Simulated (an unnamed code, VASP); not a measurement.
# MnBr2 (2H MnBr2 monolayer) in two plane-wave programs

One calculation is typed for both programs; each brings its own data sets. How far apart do they land? Of the first pair: The structure shown is the start of the unnamed-code relaxation below; VASP solves that cell, so the two are compared at the walk's first step.

Main program and level: unnamed code; plane waves, with VASP 6.6.1 beside it; PBE, DFT+U.

### 1. Set-up

The cell holds 3 atoms: 1 Mn and 2 Br. Its edges and angles: a = 3.300 Å, b = 3.300 Å, c = 16.350 Å, α = 90.0°, β = 90.0°, γ = 120.0°. As first built, before any earlier steps moved the atoms or strained the cell (in the runner's words): own sheet built from covalent radii; start for a relaxation. Vacuum lies along c.

### 2. The unnamed code: relaxation, PBE, DFT+U

The unnamed code runs on its PAW soft_1 files.

The two programs are compared at the cell with which this relaxation starts, whose forces are those of its first step.

input.yaml reads:

```yaml
crystal:
  lattice:
    - [3.29966, 0.0, 0.0]
    - [-1.64983, 2.857589, 0.0]
    - [0.0, 0.0, 16.35]
  atoms:
    - { symbol: Mn, position: [0.0, 0.0, 0.5], spin: 4.0 }
    - { symbol: Br, position: [0.33333333, 0.66666667, 0.60258482] }
    - { symbol: Br, position: [0.33333333, 0.66666667, 0.39741518] }
magnetization:
  spin_polarized: true
kpoints:
  mp_grid: { grid: [6, 6, 1] }
scf:
  occupations: { method: fermi_dirac, width: 0.05 }
  max_iter: 100
  lower_state_search: "off"
hamiltonian:
  xc: pbe
  hubbard: { sites: [{ species: Mn, l: d, u_eff: 4.0 }] }
  pseudopotentials: { kind: paw, paw: { folder: soft_1 } }
relax:
  adjacent_minimum: "off"
  f_tol: 0.05
  max_steps: 40
  cell: { fix: [c, alpha, beta] }
```

Command:

```sh
$ dft run input.yaml --threads 4 --pin off --max-ram 10240MiB --backend cpu --events-out ev --progress --plain --runs-dir out
```

Numbers of over 12 decimals in the logs are rounded to 6 here.

What it wrote:

```text
Mn: projections on atomic orbitals take those of the free atom [Ne] 3s2 3p6 3d5 4s2, of charge +0.00 (hamiltonian.pseudopotentials.projection_atoms); the dataset's partial waves leave at most 9.1e-7 of an orbital's norm unspanned inside its sphere
Br: projections on atomic orbitals take those of the free atom [Ar 3d10] 4s2 4p5, of charge +0.00 (hamiltonian.pseudopotentials.projection_atoms); the dataset's partial waves leave at most 2.2e-6 of an orbital's norm unspanned inside its sphere
Engine: dft, x86_64-unknown-linux-gnu
Pseudopotentials: kind: paw
Pseudopotential: Mn, paw, valence charge 15, recommended cutoff 420 eV (normal), soft_1/Mn.paw
Pseudopotential: Br, paw, valence charge 7, recommended cutoff 420 eV (normal), soft_1/Br.paw
Functional definition: PBE
  parameter kappa = 0.804
  parameter beta = 0.066725
  exchange = pbe_x(kappa = kappa, mu = beta*pi^2/3)
  correlation = pbe_c(beta = beta)
Crystal: 3 atoms, lattice volume = 154.165 Å³
Basis set: ecut = 420 eV, 3043 PW (Γ), exchange–correlation on 48×48×240 points (8 copies of the dense FFT grid, shifted against one another)
Bands: 21, of which v1, the nominal top of the filled ones, is band 15 counted from 1 (14 counted from 0)
Symmetry: 12 space group operations
Space group: P-6m2 (ITA 187), of the structure as read, at distance tolerance 5.4e-5 Å
Magnetic group: BNS 187.209 (UNI 1439), of the structure as read, at distance tolerance 5.4e-5 Å
k-points: 7 of 36 (time reversal used)
Non-local potential: Mn, projectors of the file, l = 0: 3, l = 1: 2, l = 2: 3, l = 3: 1
Non-local potential: Br, projectors of the file, l = 0: 2, l = 1: 2, l = 2: 2
PAW form: soft (Blöchl's): semilocal exchange-correlation on the pseudo side does not see the compensation charge
PAW one-centre angular grid: Mn, 590 points (default); XC on 64 Gauss nodes
PAW one-centre angular grid: Br, 110 points (default); XC on 64 Gauss nodes
Initial density: superposition of atomic densities (neutral atoms: chi_scale 0, normalization atom)
Starting moments: Σ|m| = 4 μB on 1 of 3 sites
Initial wavefunctions: pseudopotential atomic-orbital guess
Functional: x = pbe(κ = 0.804, μ = 0.219515), c = pbe(β = 0.066725)
iter 1 solved again at ethr=2.45e-3 eV; its pass at ethr=3.10e-3 eV (dr2=7.11e-1 eV) is discarded
SCF iter   1: F=—  HF=-9465.219903 eV  |F-HF|=—  |Δ(HF+E_count)|=         —  Δρ=3.49e-2 (↑3.49e-2 ↓1.86e-2)  dr2=7.24e-1  dr2_m=9.13e-1  M=5.000 μB ∫|m|=5.002 μB  β_m=0.30  ethr=2.45e-3  ⟨swp⟩=1.0  Hψ=2135  notcnv=0
Mixer restart at iter 1: flushing history
preconditioner: auto → none  [insulator: Δε(μ)=1.077 eV  Ē_g=10.949 eV  σ=0.050 eV  W_gap=1.00  n_scr=10 (ndim 8)  ℏωp=13.7 eV  f_vac=0.575  D(μ)=0.00/eV (n_scr^D=0)  ε∞_Penn≈2.6]
spin-set hold released at iteration 1 (the charge has settled, or the pull on large starting moments outlasts its swing): the magnetisation degrees of freedom join the quasi-Newton model from the next iteration; the mixer history was flushed
SCF iter   2: F=—  HF=-9465.225163 eV  |F-HF|=—  |Δ(HF+E_count)|=   5.26e-3  Δρ=1.98e-2 (↑1.98e-2 ↓1.64e-2)  dr2=1.91e-1  dr2_m=4.28e-1  M=5.000 μB ∫|m|=5.002 μB  β_m=0.50  ethr=2.45e-3  ⟨swp⟩=3.1  Hψ=584  notcnv=0  defer=1
SCF iter   3: F=—  HF=-9465.524769 eV  |F-HF|=—  |Δ(HF+E_count)|=   3.00e-1  Δρ=1.26e-2 (↑1.26e-2 ↓5.97e-3)  dr2=9.86e-1  dr2_m=3.89e-2  M=5.000 μB ∫|m|=5.003 μB  β_m=0.39  ethr=6.59e-4  ⟨swp⟩=3.2  Hψ=681  notcnv=0  defer=7
SCF iter   4: F=—  HF=-9465.357547 eV  |F-HF|=—  |Δ(HF+E_count)|=   1.67e-1  Δρ=2.26e-3 (↑1.49e-3 ↓2.26e-3)  dr2=5.97e-3  dr2_m=4.14e-3  M=5.000 μB ∫|m|=5.003 μB  β_m=0.49  ethr=6.59e-4  ⟨swp⟩=3.4  Hψ=674  notcnv=0  defer=15
SCF iter   5: F=—  HF=-9465.358199 eV  |F-HF|=—  |Δ(HF+E_count)|=   6.52e-4  Δρ=2.09e-4 (↑1.93e-4 ↓2.09e-4)  dr2=3.51e-4  dr2_m=2.89e-5  M=5.000 μB ∫|m|=5.003 μB  β_m=0.46  ethr=2.06e-5  ⟨swp⟩=2.9  Hψ=637  notcnv=0  defer=21
SCF iter   6: F=—  HF=-9465.358165 eV  |F-HF|=—  |Δ(HF+E_count)|=   3.42e-5  Δρ=1.31e-4 (↑1.31e-4 ↓8.05e-5)  dr2=1.31e-5  dr2_m=1.13e-5  M=5.000 μB ∫|m|=5.003 μB  β_m=0.62  ethr=1.21e-6  ⟨swp⟩=2.0  Hψ=400  notcnv=0  defer=21
SCF iter   7: F=—  HF=-9465.358141 eV  |F-HF|=—  |Δ(HF+E_count)|=   2.43e-5  Δρ=4.83e-5 (↑4.83e-5 ↓4.41e-5)  dr2=5.18e-6  dr2_m=1.29e-6  M=5.000 μB ∫|m|=5.003 μB  β_m=0.68  ethr=4.53e-8  ⟨swp⟩=2.8  Hψ=545  notcnv=0  defer=21
SCF iter   8: F=—  HF=-9465.358143 eV  |F-HF|=—  |Δ(HF+E_count)|=   2.68e-6  Δρ=9.58e-6 (↑5.37e-6 ↓9.58e-6)  dr2=1.57e-7  dr2_m=5.86e-8  M=5.000 μB ∫|m|=5.003 μB  β_m=0.82  ethr=1.79e-8  ⟨swp⟩=2.0  Hψ=422  notcnv=0  defer=21
SCF iter   9: F=-9465.358144 eV  HF=-9465.358144 eV  |F-HF|=2.87e-10  |Δ(HF+E_count)|=   1.49e-7  Δρ=1.11e-6 (↑1.11e-6 ↓6.55e-7)  dr2=1.25e-9  dr2_m=8.88e-10  M=5.000 μB ∫|m|=5.003 μB  ethr=3.45e-10  ⟨swp⟩=5.0  Hψ=1020  notcnv=0
SCF 1 converged in 9 iterations: F = -9465.358144 eV  dr2 = 1.25e-9
[...]
SCF iter   2: F=—  HF=-9466.617430 eV  |F-HF|=—  |Δ(HF+E_count)|=   1.50e-4  Δρ=1.98e-4 (↑1.98e-4 ↓1.45e-4)  dr2=2.15e-4  dr2_m=3.34e-5  M=5.000 μB ∫|m|=5.006 μB  β_m=0.39  ethr=4.05e-6  ⟨swp⟩=1.5  Hψ=352  notcnv=0
SCF iter   3: F=—  HF=-9466.617508 eV  |F-HF|=—  |Δ(HF+E_count)|=   7.78e-5  Δρ=1.08e-4 (↑1.08e-4 ↓7.67e-5)  dr2=3.98e-5  dr2_m=9.47e-6  M=5.000 μB ∫|m|=5.006 μB  β_m=0.62  ethr=7.43e-7  ⟨swp⟩=2.1  Hψ=399  notcnv=0
SCF iter   4: F=—  HF=-9466.617542 eV  |F-HF|=—  |Δ(HF+E_count)|=   3.43e-5  Δρ=1.55e-5 (↑1.55e-5 ↓1.41e-5)  dr2=1.21e-6  dr2_m=1.94e-7  M=5.000 μB ∫|m|=5.005 μB  β_m=0.70  ethr=1.37e-7  ⟨swp⟩=2.0  Hψ=452  notcnv=0
SCF iter   5: F=-9466.617544 eV  HF=-9466.617544 eV  |F-HF|=2.38e-8  |Δ(HF+E_count)|=   1.11e-6  Δρ=4.31e-6 (↑4.31e-6 ↓4.26e-6)  dr2=2.01e-7  dr2_m=9.72e-9  M=5.000 μB ∫|m|=5.005 μB  ethr=1.03e-9  ⟨swp⟩=5.0  Hψ=1026  notcnv=0
SCF 7 converged in 5 iterations: F = -9466.617544 eV  dr2 = 2.01e-7
relax step   7: F+E_penalty+E_count = -9466.61754357 eV  Δ(F+E_penalty+E_count) = -4.878e-3 eV  max|allowed force component| = 2.116e-3 eV/Å  Δτ_max = 0.0055 Å  P = +0.070 GPa  Ω = 204.122 Å³  energy of the carried Pulay correction = -3.094e-4 eV  fix = [c, alpha, beta]  reactions: c +0.008 GPa  (5 SCF iters, dr2 threshold 3.00e-7 eV, accepted)
[...]
relax step   8: F+E_penalty+E_count = -9466.61780055 eV  Δ(F+E_penalty+E_count) = -2.570e-4 eV  max|allowed force component| = 1.305e-3 eV/Å  Δτ_max = 0.0018 Å  P = +0.004 GPa  Ω = 205.286 Å³  energy of the carried Pulay correction = -4.268e-4 eV  fix = [c, alpha, beta]  reactions: c +0.007 GPa  (5 SCF iters, dr2 threshold 2.56e-8 eV, accepted)
[...]
relax step   9: F+E_penalty+E_count = -9466.61816819 eV  Δ(F+E_penalty+E_count) = -3.676e-4 eV  max|allowed force component| = 1.191e-3 eV/Å  Δτ_max = 0.0000 Å  P = +0.001 GPa  Ω = 205.286 Å³  fix = [c, alpha, beta]  reactions: c +0.003 GPa  stress off target by 4.77e-4 GPa on what of the cell is left free  SCF on the basis re-selected at this cell (its energy is not comparable with the rows above)  (7 SCF iters)
basis re-selected at this cell: Δ(F+E_penalty+E_count) = -3.676e-4 eV, ΔP = -0.003 GPa vs the last step (what re-selecting the basis moved, of the pressure what is left beyond the Pulay correction that the steps carried, after the strain that the cell walked since its last selection, with what the two solves' SCF thresholds leave and, on support functions, any second-order correction that the steps lacked; it is no m [...]
SCF converged after 7 iterations
an eigenvalue changed by more than its tolerance at an iteration that met the thresholds in force, so the SCF went on 1 time: the last check found none over its tolerance
Magnetization: 5.0000 μB (17.0000 up, 12.0000 down)
Absolute magnetization: 5.0050 μB (∫|ρ↑−ρ↓|, with the PAW one-centre terms)
Spin contamination: 0.0107 ħ² per cell (⟨S²⟩ above its minimum at these occupations)
Per-site moments (μB) at R_I (Å): [(4.605618, 1.143836), (0.046371, 1.143836), (0.046371, 1.143836)]
Free energy (F): -9466.618168 eV
Harris-Foulkes:  -9466.618168 eV  (|F-HF|=0.00e0)
Internal energy: -9466.618168 eV  (E = F + TS)
E sigma→0 (E₀):  -9466.618168 eV
Fermi energy:    -0.996344 eV
--- Per-component energies (eV) ---
  E_band       = -614.277208
  E_kinetic    = 572.489346
  E_local      = -11991.554237  (includes V_loc(G=0)·N_el)
  E_nonlocal   = 571.067971
  E_hartree    = 5481.373948
  E_xc         = -498.652659
  E_vxc        = -351.426503  (∫ρ·V_xc dr)
  E_hubbard    = 0.457454  (on-site DFT+U / exact-exchange correction)
  E_vhub       = -9.541140  (the Hubbard potential's part of the band-sum identity)
  E_paw        = -5960.351229  (= ΣΔE_a)
  E_vpaw       = -368.060597  (= ΣTr[D̂ρ^β])
  E_aug_tail   = 0.000101  (compensation charges beyond the density's cutoff)
  E_ewald      = 2358.551138
  E_smearing   = -0.000000  (= −TS)
  E_closure    = 0.000000  (closes the sum)
  Σ components = -9466.618168   (vs F -9466.618168, Δ=0.00e0)
--- Forces (eV/Å), atoms counted from 1 ---
  atom   1  Mn     0.00000000    -0.00000000    -0.00000000
  atom   2  Br    -0.00000000     0.00000000     0.00119055
  atom   3  Br     0.00000000     0.00000000    -0.00119055
  max |Σ_I F_I| component: 9.71e-17 eV/Å
--- Stress (GPa, compression-positive) ---
        0.000477      -0.000000       0.000000
        0.000000       0.000477       0.000000
        0.000000       0.000000       0.003228
  P = ⅓ Tr σ = 0.0014 GPa (0.014 kbar)
Occupation matrices written to <dir>
--- Relaxed structure (7 steps of the walk, 7 accepted, 2 SCFs on fresh bases) ---
  F+E_penalty+E_count = -9466.61816819 eV   max|allowed force component| = 1.191e-3 eV/Å   (the final SCF, on the basis selected at the relaxed cell)
  cell:  # Å, volume = 205.2863 Å³
    - [3.807639, 0, 0]
    - [-1.903819, 3.297512, 0]
    - [0, 0, 16.35]
  atoms:
    - { symbol: Mn, position: [3.7007434429898756e-17, 3.289549685743081e-17, 0.5] }
    - { symbol: Br, position: [0.333333, 0.666667, 0.603371] }
    - { symbol: Br, position: [0.333333, 0.666667, 0.396629] }
```

Wall time 9.8 s (4 threads of Intel Xeon Platinum 8375C at 2.90GHz (Ice Lake), shared host); peak memory 0.55 GiB.

[end of part 1 of 2]

[Lines on the potential files, build, host, timing and source positions are cut from VASP's logs without a mark.]

[Logs are printed without paths, hosts, clocks, repeated set-up lines and the standing remarks that a program may print on its own settings, such as how far it seeks lower states.]

[Hosts, paths, dates, database ids (printed as entryN), source tags and the programs' standing remarks are cut or masked in the printed files.]

[VASP runs that did not converge can be left out without a line of their own.]
